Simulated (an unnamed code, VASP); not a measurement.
## ScCr2: VASP beside the unnamed code

```
CELL_PARAMETERS angstrom
3.49993 0.00000 0.00000
-1.74996 3.03103 0.00000
0.00000 0.00000 3.77899
ATOMIC_POSITIONS crystal
Sc 0.00000 0.00000 0.00000
Cr 0.33333 0.66667 0.50000
Cr 0.66667 0.33333 0.50000
```

Alike in both runs: task relaxation of cell and atoms; functional PBE; k mesh 6 × 6 × 4; occupations gaussian, width 0.1 eV; no spin polarisation.

```csv
,VASP,unnamed code
version,VASP 6.6.1,unnamed code
potentials or method,"VASP PAW PBE potentials, release 64 (Sc_sv, Cr_pv)","scalar-relativistic, plane waves, PAW"
plane-wave cutoff (eV),600,420
valence electrons in the cell,35,39
```

The unnamed code gave:

* gap on the k mesh at the Fermi level, each at its own relaxed structure (eV): none
* relaxed volume (Å³/atom): 16.79
* relaxed cell length with the largest relative difference (Å): 4.501
* energy change over the relaxation (meV/atom): -315

Question: Estimate VASP's values.

Answer: gap on the k mesh at the Fermi level, each at its own relaxed structure (eV): none; relaxed volume (Å³/atom): 16.83; relaxed cell length with the largest relative difference (Å): 4.488; energy change over the relaxation (meV/atom): -322.

A gap of «none» marks a metal or a gap that the smearing closes. The two sets of potentials don't hold the same shells in valence.

Caveats: the k mesh is coarse (spacing up to 0.42 Å⁻¹), so the values aren't converged; the volume moved by over 15 % (VASP). Spin polarisation is off, so any magnetic state and its effect on volume and gap are missing.

Time and hardware:

|  | VASP | unnamed code |
| --- | --- | --- |
| wall time | not given | 9.2 s |
| run on | 1 core | 1 thread |
| processor | Intel Xeon Platinum 8175M (Skylake/Cascade Lake) | Intel Xeon 6975P-C (Granite Rapids) |
| launch command | `mpirun -np 1 vasp_std > vasp.out` | `dft run input.yaml --threads 1 --pin off --max-ram 2560MiB --backend cpu --events-out ev --progress --plain --runs-dir out` |

Each time is that of a single run on a shared host, so it is rough. The unnamed code's time covers its whole relaxation, of 11 steps. The unnamed code was a development build. These times show the scale of the cost.
